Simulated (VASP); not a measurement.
# RuCl2 (P-3m1) in VASP: further runs

The runs below take RuCl2 through single point, with PBE+U, PBE.

All numbers are computed with VASP 6.6.1; they aren't measurements. Logs are shortened: lines on timing, memory, paths and dates and some standing lists are left out, and cuts for length are marked.

## 1. The structure

It takes space group P-3m1 (No. 164, trigonal). The conventional cell has a = 3.550 Å, b = 3.550 Å, c = 5.726 Å, α = 90.00°, β = 90.00°, γ = 120.00°. Ru (site symmetry -3m) is surrounded by 6 Cl at 2.51 Å. Cl (site symmetry 3m) has 3 Ru at 2.51 Å as nearest neighbours.

The cell comes from a database or a generator and needn't be the stable form of this composition.

## 2. Single point, PBE+U

INCAR

```
  PREC = Accurate
  ENCUT = 520
  EDIFF = 1E-7
  ISMEAR = 0
  SIGMA = 0.05
  LREAL = False
  LASPH = True
  NELM = 80
  ALGO = Normal
  ISIF = 2
  LWAVE = False
  LCHARG = True
  LMAXMIX = 4
  LDAU = True
  LDAUTYPE = 2
  LDAUL = 2 -1
  LDAUU = 4 0
  LDAUJ = 0 0
  LDAUPRINT = 1
  GGA = PE
  LELF = True
  LVHAR = True
  NBANDS = 21
```

KPOINTS

```
Automatic mesh
0
Gamma
  6 6 4
```

POSCAR

```
RuCl2
1.0
    3.5496909800      0.0000000000      0.0000000000
   -1.7748454900      3.0741225600      0.0000000000
    0.0000000000      0.0000000000      5.7263882700
Ru Cl
1 2
Direct
    0.0000000000      0.0000000000      0.0000000000
    0.3333333333      0.6666666667      0.2520000000
    0.6666666667      0.3333333333      0.7480000000
```

Potentials or basis: VASP PAW PBE potentials, release 64 (Ru_pv, Cl).

Command:

```
cat potpaw_PBE.64/Ru_pv/POTCAR potpaw_PBE.64/Cl/POTCAR > POTCAR
mpirun -np 1 vasp_std > vasp.out
```

OUTCAR:

```text
PREC = Accurate
   ENCUT = 520
   EDIFF = 1E-7
   ISMEAR = 0
   LREAL = False
   LASPH = True
   NELM = 80
   ISIF = 2
   GGA = PE

 ion  position               nearest neighbor table
   1  0.000  0.000  0.000-   2 2.51   3 2.51   3 2.51   2 2.51   3 2.51   2 2.51
   2  0.333  0.667  0.252-   1 2.51   1 2.51   1 2.51
   3  0.667  0.333  0.748-   1 2.51   1 2.51   1 2.51

  LATTYP: Found a hexagonal cell.
 ALAT       =     3.5496909800
 C/A-ratio  =     1.6132075446

  Lattice vectors:

 A1 = (   3.5496909800,   0.0000000000,   0.0000000000)
 A2 = (  -1.7748454900,   3.0741225600,   0.0000000000)
 A3 = (   0.0000000000,   0.0000000000,   5.7263882700)

Analysis of symmetry for initial positions (statically):
=====================================================================
 Subroutine PRICEL returns:
 Original cell was already a primitive cell.

 Routine SETGRP: Setting up the symmetry group for a
 hexagonal supercell.

 Subroutine GETGRP returns: Found 12 space group operations
 (whereof 12 operations were pure point group operations)
 out of a pool of 24 trial point group operations.

The static configuration has the point symmetry D_3d.

Analysis of symmetry for dynamics (positions and initial velocities):
=====================================================================
 Subroutine PRICEL returns:
 Original cell was already a primitive cell.

 Routine SETGRP: Setting up the symmetry group for a
 hexagonal supercell.

 Subroutine GETGRP returns: Found 12 space group operations
 (whereof 12 operations were pure point group operations)
 out of a pool of 24 trial point group operations.

The dynamic configuration has the point symmetry D_3d.

 Subroutine INISYM returns: Found 12 space group operations
 (whereof 12 operations are pure point group operations),
 and found     1 'primitive' translations

----------------------------------------------------------------------------------------

                                     Primitive cell

  volume of cell :      62.4874

  direct lattice vectors                    reciprocal lattice vectors
     3.549690980  0.000000000  0.000000000     0.281714664  0.162648037  0.000000000
    -1.774845490  3.074122560  0.000000000     0.000000000  0.325296074  0.000000000
     0.000000000  0.000000000  5.726388270     0.000000000  0.000000000  0.174630143

  length of vectors
     3.549690980  3.549690976  5.726388270     0.325296074  0.325296074  0.174630143

  position of ions in fractional coordinates (direct lattice)
     0.000000000  0.000000000  0.000000000
     0.333333333  0.666666667  0.252000000
     0.666666667  0.333333333  0.748000000

  ion indices of the primitive-cell ions
   primitive index   ion index
                 1           1
                 2           2
                 3           3

----------------------------------------------------------------------------------------

 KPOINTS: Automatic mesh

Automatic generation of k-mesh.
 Grid dimensions read from file:
 generate k-points for:    6    6    4

 Generating k-lattice:

  Cartesian coordinates                     Fractional coordinates (reciprocal lattice)
     0.046952444  0.027108006  0.000000000     0.166666667 -0.000000000  0.000000000
     0.000000000  0.054216012  0.000000000     0.000000000  0.166666667  0.000000000
     0.000000000  0.000000000  0.043657536     0.000000000  0.000000000  0.250000000

  Length of vectors
     0.054216012  0.054216012  0.043657536

  Shift w.r.t. Gamma in fractional coordinates (k-lattice)
[... 38 lines left out ...]
   ions per type =               1   2
   NGX,Y,Z   is equivalent  to a cutoff of  13.11, 13.11, 13.94 a.u.
   NGXF,Y,Z  is equivalent  to a cutoff of  26.23, 26.23, 27.87 a.u.
 SYSTEM =  unknown system
   PREC   = accura    normal or accurate (medium, high low for compatibility)
   ISTART =      0    job   : 0-new  1-cont  2-samecut
   ICHARG =      2    charge: 1-file 2-atom 10-const
   ISPIN  =      1    spin polarized calculation?
   LNONCOLLINEAR =      F non collinear calculations
   LSORBIT =      F    spin-orbit coupling
   LASPH  =      T    aspherical Exc in radial PAW
   ENCUT  =  520.0 eV  38.22 Ry    6.18 a.u.   6.60  6.60 10.65*2*pi/ulx,y,z
   NELM   =     80;   NELMIN=  2; NELMDL= -5     # of ELM steps
   EDIFF  = 0.1E-06   stopping-criterion for ELM
   LREAL  =      F    real-space projection
   EDIFFG = 0.1E-05   stopping-criterion for IOM
   NSW    =      0    number of steps for IOM
   IBRION =     -1    ionic relax: 0-MD 1-quasi-New 2-CG
   NFREE  =      0    steps in history (QN), initial steepest desc. (CG)
   ISIF   =      2    stress and relaxation
   ISYM   =      2    0-nonsym 1-usesym 2-fastsym
   POTIM  = 0.5000    time-step for ionic-motion
   TEBEG  =    0.0;   TEEND  =   0.0 temperature during run
   PSTRESS=    0.0 pullay stress
   NELECT =      28.0000    total number of electrons
   NUPDOWN=      -1.0000    fix difference up-down
   EMIN   =  10.00;   EMAX   =-10.00  energy-range for DOS
   EFERMI =   0.00;   METHOD = LEGACY
   ISMEAR =     0;   SIGMA  =   0.05  broadening in eV -4-tet -1-fermi 0-gaus
   EFERMI_NEDOS =   21; number of points for ismear=-14 and -15
   IALGO  =     38    algorithm
   IMIX   =      4    mixing-type and parameters
     AMIX     =   0.40;   BMIX     =  1.00
     AMIX_MAG =   1.60;   BMIX_MAG =  1.00
  volume/ion in A,a.u.               =      20.83       140.56
  Fermi-wavevector in a.u.,A,eV,Ry     =   1.252747  2.367348 21.352640  1.569375
  Thomas-Fermi vector in A             =   2.386633
   LORBIT       =      0    0 simple, 1 ext, 2 COOP (PROOUT), +10 PAW based schemes
 LDA+U is selected, type is set to LDAUTYPE =  2
   angular momentum for each species LDAUL =     2   -1
   U (eV)           for each species LDAUU =   4.0  0.0
   J (eV)           for each species LDAUJ =   0.0  0.0
   GGA     = PE    functional components
   LHFCALC =     F    Hartree Fock is set to
   AEXX    =    0.0000 exact exchange contribution
   IVDW    =     0    specifies the selected vdW correction
   LEPSILON=     F    determine dielectric tensor
   LRPA    =     F    only Hartree local field effects (RPA)
 non-spin polarized calculation
 Gauss-broadening in eV      SIGMA  =   0.05
  energy-cutoff  :      520.00
  volume of cell :       62.49
 maximum number of plane-waves:      1725
 NGX is ok and might be reduce to    28
   NGX = 13   NGY = 13   NGZ = 21

atom =   1  type =  1  l = 2

 onsite density matrix

spin component  1

  0.6629 -0.0000 -0.0000  0.3136  0.0000
 -0.0000  0.4134 -0.0000  0.0000  0.3136
 -0.0000 -0.0000  0.8791 -0.0000 -0.0000
  0.3136  0.0000 -0.0000  0.4134  0.0000
  0.0000  0.3136 -0.0000  0.0000  0.6629

spin component  2

  0.6629 -0.0000 -0.0000  0.3136  0.0000
 -0.0000  0.4134 -0.0000  0.0000  0.3136
 -0.0000 -0.0000  0.8791 -0.0000 -0.0000
  0.3136  0.0000 -0.0000  0.4134  0.0000
  0.0000  0.3136 -0.0000  0.0000  0.6629

 occupancies and eigenvectors

  o =  0.2007  v =  0.0000 -0.8275  0.0000  0.0000  0.5614  0.0000  0.0000  0.0000  0.0000  0.0000      0.0000  0.0000  0.0000  0.0000  0.0000  0.0000  0.0000  0.0000  0.0000  0.0000
  o =  0.2007  v =  0.0000  0.0000  0.0000  0.0000  0.0000  0.0000 -0.8275  0.0000  0.0000  0.5614      0.0000  0.0000  0.0000  0.0000  0.0000  0.0000  0.0000  0.0000  0.0000  0.0000
  o =  0.2007  v =  0.0000  0.0000  0.0000  0.0000  0.0000  0.5614  0.0000  0.0000 -0.8275 -0.0000      0.0000  0.0000  0.0000  0.0000  0.0000  0.0000  0.0000  0.0000  0.0000  0.0000
  o =  0.2007  v =  0.5614  0.0000  0.0000 -0.8275 -0.0000  0.0000  0.0000  0.0000  0.0000  0.0000      0.0000  0.0000  0.0000  0.0000  0.0000  0.0000  0.0000  0.0000  0.0000  0.0000
  o =  0.8756  v =  0.0000  0.0000  0.0000  0.0000  0.0000  0.0000 -0.5614 -0.0000  0.0000 -0.8275      0.0000  0.0000  0.0000  0.0000  0.0000  0.0000  0.0000  0.0000  0.0000  0.0000
  o =  0.8756  v =  0.0000 -0.5614 -0.0000  0.0000 -0.8275  0.0000  0.0000  0.0000  0.0000  0.0000      0.0000  0.0000  0.0000  0.0000  0.0000  0.0000  0.0000  0.0000  0.0000  0.0000
  o =  0.8756  v = -0.8275  0.0000  0.0000 -0.5614 -0.0000  0.0000  0.0000  0.0000  0.0000  0.0000      0.0000  0.0000  0.0000  0.0000  0.0000  0.0000  0.0000  0.0000  0.0000  0.0000
  o =  0.8756  v =  0.0000  0.0000  0.0000  0.0000  0.0000 -0.8275  0.0000  0.0000 -0.5614 -0.0000      0.0000  0.0000  0.0000  0.0000  0.0000  0.0000  0.0000  0.0000  0.0000  0.0000
  o =  0.8791  v =  0.0000  0.0000 -1.0000  0.0000  0.0000  0.0000  0.0000  0.0000  0.0000  0.0000      0.0000  0.0000  0.0000  0.0000  0.0000  0.0000  0.0000  0.0000  0.0000  0.0000
  o =  0.8791  v =  0.0000  0.0000  0.0000  0.0000  0.0000  0.0000  0.0000 -1.0000  0.0000  0.0000      0.0000  0.0000  0.0000  0.0000  0.0000  0.0000  0.0000  0.0000  0.0000  0.0000

 number of electron      28.0000006 magnetization

 Free energy of the ion-electron system (eV)
  ---------------------------------------------------
  ext. energy  EPLUGINS =         0.00000000
  ---------------------------------------------------
  free energy    TOTEN  =       -10.50320860 eV

  energy without entropy =      -10.50320860  energy(sigma->0) =      -10.50320860

 E-fermi :   4.1086     XC(G=0):  -9.8245

 val. band max:        3.7932974897   @ k =   0.0000   0.3333   0.2500
 cond. band min:       6.4699514392   @ k =   0.1667  -0.0000   0.5000
 fundamental gap:      2.6766539495
 Fermi energy:         4.1085622235

 k-point     1 :       0.0000    0.0000    0.0000
  band No.  band energies     occupation
      1     -37.2442      2.00000
      2     -37.1712      2.00000
      3     -37.1712      2.00000
      4     -11.8819      2.00000
      5     -10.9904      2.00000
      6      -1.7191      2.00000
[... 565 lines left out ...]
     20      12.7406      0.00000
     21      14.7489      0.00000

------------------------ aborting loop because EDIFF is reached ----------------------------------------

  FORCE on cell =-STRESS in cart. coord.  units (eV):
  Direction    XX          YY          ZZ          XY          YZ          ZX
  --------------------------------------------------------------------------------------
  -------------------------------------------------------------------------------------
  Total       -0.3040528     -0.3040528     -1.6790047     -0.0000000      0.0000000      0.0000000
  in kB       -7.7959146     -7.7959146    -43.0496841     -0.0000000      0.0000000      0.0000000
  external PRESSURE =     -19.5471711 kB  Pullay stress =       0.0000000 kB

 VOLUME and BASIS-vectors are now :
 -----------------------------------------------------------------------------
  energy-cutoff  :      520.00
  volume of cell :       62.49
      direct lattice vectors                 reciprocal lattice vectors
     3.549690980  0.000000000  0.000000000     0.281714664  0.162648037  0.000000000
    -1.774845490  3.074122560  0.000000000     0.000000000  0.325296074  0.000000000
     0.000000000  0.000000000  5.726388270     0.000000000  0.000000000  0.174630143

 POSITION                                       TOTAL-FORCE (eV/Angst)
 -----------------------------------------------------------------------------------
      0.00000      0.00000      0.00000        -0.000000      0.000000      0.000000
     -0.00000      2.04942      1.44305         0.000000      0.000000     -1.003556
      1.77485      1.02471      4.28334        -0.000000      0.000000      1.003556
 -----------------------------------------------------------------------------------
    total drift:                                0.000000     -0.000000      0.000000

  FREE ENERGIE OF THE ION-ELECTRON SYSTEM (eV)
  ---------------------------------------------------
  free  energy   TOTEN  =       -10.5032085984 eV

  energy  without entropy=      -10.5032085984  energy(sigma->0) =      -10.50320860
```

Wall time 17 s (1 thread of Intel Xeon 6975P-C (Granite Rapids), shared host); peak memory 0.19 GiB.

What came out:

| Quantity | Value |
| --- | --- |
| Free energy | -10.5032 eV |
| Pressure | -2.0 GPa |
| Largest force | 1.004 eV/Å |
| Band gap on the k mesh | 2.68 eV, indirect (least direct gap 2.80 eV) |

Forces on the atoms (eV/Å):
```
Ru   0.000  0.000  0.000
Cl   0.000  0.000 -1.004
Cl   0.000  0.000  1.004
```

Eigenvalues of the final occupation matrices:
| site | spin | trace | eigenvalues |
| --- | --- | --- | --- |
| site 1 d | 1 | 3.03 | 0.20 0.20 0.88 0.88 0.88 |
| site 1 d | 2 | 3.03 | 0.20 0.20 0.88 0.88 0.88 |

Caveat: forces of over 1 eV/Å show positions far from the minimum, so gaps and moduli don't describe the material at rest. A k mesh can miss the band edges.

## 3. Single point, PBE, collinear spin, ferromagnetic start

INCAR

```
PREC = Accurate ; ENCUT = 520
EDIFF = 1E-6 ; ISMEAR = 0
SIGMA = 0.05 ; LREAL = F
LASPH = T ; NELM = 60
ALGO = Normal ; ISIF = 2
LWAVE = F ; LCHARG = T
ISPIN = 2 ; MAGMOM = 1 0 0
LORBIT = 11 ; LMAXMIX = 4
GGA = PE ; LELF = T
LVHAR = T
```

KPOINTS is that of step 2.

POSCAR is that of step 2.

Potentials or basis: VASP PAW PBE potentials, release 64 (Ru_pv, Cl).

Command:

```
cat potpaw_PBE.64/Ru_pv/POTCAR potpaw_PBE.64/Cl/POTCAR > POTCAR
mpirun -np 1 vasp_std > vasp.out
```

Wall time 28 s (1 thread of Intel Xeon 6975P-C (Granite Rapids), shared host); peak memory 0.23 GiB.

The run converged. Its results:

| Item | Value |
| --- | --- |
| Free energy | -13.3638 eV |
| Pressure | -6.0 GPa |
| Largest force | 1.616 eV/Å |
| Band gap on the k mesh | 0.67 eV, indirect (least direct gap 0.88 eV) |
| Net moment | 0.00 μB per cell |
| Valence electrons inside the program's atomic spheres | Ru 12.37; Cl 5.05 |

Forces on the atoms (eV/Å):
```
Ru   0.000  0.000  0.000
Cl   0.000  0.000 -1.616
Cl   0.000  0.000  1.616
```

Stress tensor (GPa, compression positive):
```
-4.34  0.00  0.00
 0.00 -4.34  0.00
 0.00  0.00 -9.32
```

Levels at points of the mesh, in eV from the valence-band top:
Spin up:
| k point | band 12 | band 13 | band 14 | band 15 | band 16 | band 17 |
| --- | --- | --- | --- | --- | --- | --- |
| (0.00, 0.00, 0.00) | -1.12 | -1.12 | -0.81 | 0.91 | 0.91 | 3.34 |
| (0.50, 0.00, 0.00) | -1.53 | -0.19 | 0.00 | 1.28 | 1.46 | 5.66 |
| (0.00, 0.00, 0.50) | -1.13 | -1.13 | -0.66 | 1.10 | 1.10 | 4.92 |
| (0.50, 0.00, 0.50) | -1.57 | -0.20 | -0.02 | 1.03 | 1.61 | 5.01 |
Spin down:
| k point | band 12 | band 13 | band 14 | band 15 | band 16 | band 17 |
| --- | --- | --- | --- | --- | --- | --- |
| (0.00, 0.00, 0.00) | -1.12 | -1.12 | -0.81 | 0.91 | 0.91 | 3.34 |
| (0.50, 0.00, 0.00) | -1.53 | -0.19 | 0.00 | 1.28 | 1.46 | 5.66 |
| (0.00, 0.00, 0.50) | -1.13 | -1.13 | -0.66 | 1.10 | 1.10 | 4.92 |
| (0.50, 0.00, 0.50) | -1.57 | -0.20 | -0.02 | 1.03 | 1.61 | 5.01 |

Caveat: forces of over 1 eV/Å show positions far from the minimum, so gaps and moduli don't describe the material at rest.

## 4. Single point, PBE, collinear spin, antiferromagnetic start

INCAR

```
  PREC = Accurate
  ENCUT = 520
  EDIFF = 1E-6
  ISMEAR = 0
  SIGMA = 0.05
  LREAL = F
  LASPH = T
  NELM = 100
  ALGO = Fast
  ISIF = 2
  LWAVE = F
  LCHARG = F
  ISPIN = 2
  MAGMOM = 1 -1 0 0 0 0
  LORBIT = 11
  LMAXMIX = 4
  GGA = PE
  NBANDS = 41
```

KPOINTS

```
Automatic mesh
0
Gamma
  6 6 6
```

POSCAR

```
RuCl2
1.0
   -1.7748454900      3.0741225600      5.7263882700
    3.5496909800      0.0000000000      5.7263882700
    1.7748454900      3.0741225600      0.0000000000
Ru Cl
2 4
Direct
    0.0000000000      0.0000000000      0.0000000000
    0.5000000000      0.5000000000      0.5000000000
    0.2926666667      0.9593333333      0.3740000000
    0.7926666667      0.4593333333      0.8740000000
    0.2073333333      0.5406666667      0.1260000000
    0.7073333333      0.0406666667      0.6260000000
```

Command:

```
cat potpaw_PBE.64/Ru_pv/POTCAR potpaw_PBE.64/Cl/POTCAR > POTCAR
mpirun -np 1 vasp_std > vasp.out
```

It took 6.8 min on 1 thread of Intel Xeon 6975P-C (Granite Rapids), shared host; peak memory 0.62 GiB.

It converged, with:

```yaml
Free_energy: -26.7278 eV
Pressure: -6.0 GPa
Largest_force: 1.616 eV/Å
Band_gap_on_the_k_mesh: 0.63 eV
Net_moment: 0.00 μB per cell
Valence_electrons_inside_the_program's_atomic_spheres: Ru 12.37; Cl 5.05
```

Forces in eV/Å, atoms in the order of the input:
```
Ru   0.000  0.000  0.000
Ru   0.000  0.000  0.000
Cl   0.000  0.000 -1.616
Cl   0.000  0.000 -1.616
Cl   0.000  0.000  1.616
Cl   0.000  0.000  1.616
```

Stress tensor (GPa, compression positive):
```
-4.34  0.00  0.00
 0.00 -4.34  0.00
 0.00  0.00 -9.33
```

Levels at points of the mesh, in eV from the valence-band top:
Spin up:
| k point | band 25 | band 26 | band 27 | band 28 | band 29 | band 30 | band 31 | band 32 |
| --- | --- | --- | --- | --- | --- | --- | --- | --- |
| (0.00, 0.00, 0.00) | -1.12 | -0.81 | -0.20 | -0.02 | 0.91 | 0.91 | 1.03 | 1.61 |
| (0.50, 0.00, 0.00) | -0.48 | -0.48 | -0.35 | -0.35 | 1.04 | 1.04 | 1.08 | 1.08 |
| (0.00, 0.50, 0.00) | -0.47 | -0.47 | -0.20 | -0.20 | 0.69 | 0.69 | 0.86 | 0.86 |
| (0.50, 0.50, 0.00) | -1.13 | -0.66 | -0.19 | 0.00 | 1.10 | 1.10 | 1.28 | 1.46 |
| (0.00, 0.00, 0.50) | -0.50 | -0.50 | -0.11 | -0.11 | 0.85 | 0.85 | 1.40 | 1.40 |
| (0.50, 0.00, 0.50) | -0.20 | -0.19 | -0.02 | 0.00 | 1.03 | 1.28 | 1.46 | 1.61 |
Spin down:
```tsv
k point	band 24	band 25	band 26	band 27	band 28	band 29	band 30	band 31	band 32	band 33
(0.00, 0.00, 0.00)	-1.12	-1.12	-0.81	-0.20	-0.02	0.91	0.91	1.03	1.61	3.34
(0.50, 0.00, 0.00)	-1.26	-0.48	-0.48	-0.35	-0.35	1.04	1.04	1.08	1.08	5.45
(0.00, 0.50, 0.00)	-1.28	-0.47	-0.47	-0.20	-0.20	0.69	0.69	0.86	0.86	5.24
(0.50, 0.50, 0.00)	-1.13	-1.13	-0.66	-0.19	0.00	1.10	1.10	1.28	1.46	4.92
(0.00, 0.00, 0.50)	-0.80	-0.50	-0.50	-0.11	-0.11	0.85	0.85	1.40	1.40	6.12
(0.50, 0.00, 0.50)	-1.53	-0.20	-0.19	-0.02	0.00	1.03	1.28	1.46	1.61	5.01
```

Caveat: forces of over 1 eV/Å show positions far from the minimum, so gaps and moduli don't describe the material at rest.

## 5. Summary

| level | spin | U | k mesh | supercell matrix | gap on the mesh (eV) | pressure (GPa) | moment (μB) | largest force (eV/Å) |
| --- | --- | --- | --- | --- | --- | --- | --- | --- |
| PBE+U | off | Ru d U = 4 eV | 6 × 6 × 4 | - | 2.68 | -2.0 | - | 1.00 |
| PBE | collinear, ferromagnetic start | - | 6 × 6 × 4 | - | 0.67 | -6.0 | 0.00 | 1.62 |
| PBE | collinear, antiferromagnetic start | - | 6 × 6 × 6 | [0, 1, 1, 1, 0, 1, 1, 1, 0] | 0.63 | -6.0 | 0.00 | 1.62 |

Alike in all rows: task single point; potentials or basis VASP PAW PBE potentials, release 64 (Ru_pv, Cl); cell as given; cutoff (eV) 520; smearing gaussian 0.05 eV.

On the cell as given the gap runs from 0.63 eV (PBE) to 2.68 eV (PBE+U); the meshes differ, which moves gaps too. The pressure there spans -6.0 GPa (PBE) to -2.0 GPa (PBE+U); a positive pressure means that this level wants a larger cell, a negative one a smaller.

Caveats: forces of over 1 eV/Å show positions far from the minimum, so gaps and moduli don't describe the material at rest.

Absolute energies hang on the potentials; compare differences alone.
